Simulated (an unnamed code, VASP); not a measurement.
SnTeSe in VASP and in the unnamed code

```
Sn Se Te
1.0
     3.93462    0.00000    0.00000
    -1.96731    3.40748    0.00000
     0.00000    0.00000   24.34654
Sn Se Te
2 2 2
Cartesian
  0.0000 0.0000 6.3575
  -0.6558 2.2717 12.6490
  0.0000 2.2717 7.9233
  -0.6558 4.5433 11.0833
  1.9673 1.1358 4.5000
  1.3115 3.4075 14.5065
```

Alike in both runs: task single point; functional PBE; dispersion D3(BJ); k mesh 9 × 9 × 1; occupations gaussian, width 0.1 eV; no spin polarisation.

```csv
,VASP,unnamed code
version,VASP 6.6.1,unnamed code
potentials or method,"VASP PAW PBE potentials, release 64 (Sn_d, Se, Te)","scalar-relativistic, plane waves, PAW"
plane-wave cutoff (eV),520,420
valence electrons in the cell,52,92
```

```tsv
	VASP	unnamed code	unnamed code less VASP
gap on the k mesh at the Fermi level (eV)	none	none	-
rms of the force components (eV/Å)	0.038	0.033	-0.0042
work function, face that differs most (eV)	4.77	4.90	+0.124
```

A gap of «none» marks a metal or a gap that the smearing closes. The two sets of potentials don't hold the same shells in valence.

Spin-orbit coupling is left out, which matters for the levels of Te.

How long it took:

- unnamed code: 50 s of wall time on 1 thread of an Arm Neoverse V2, started by `dft run input.yaml --threads 1 --pin off --max-ram 3072MiB --backend cpu --events-out ev --progress --plain --runs-dir out`.

Each run was timed once on a host shared with other jobs, which can slow it. A run may also have computed things that aren't shown. The unnamed code was a development build. These times show the scale of the cost.
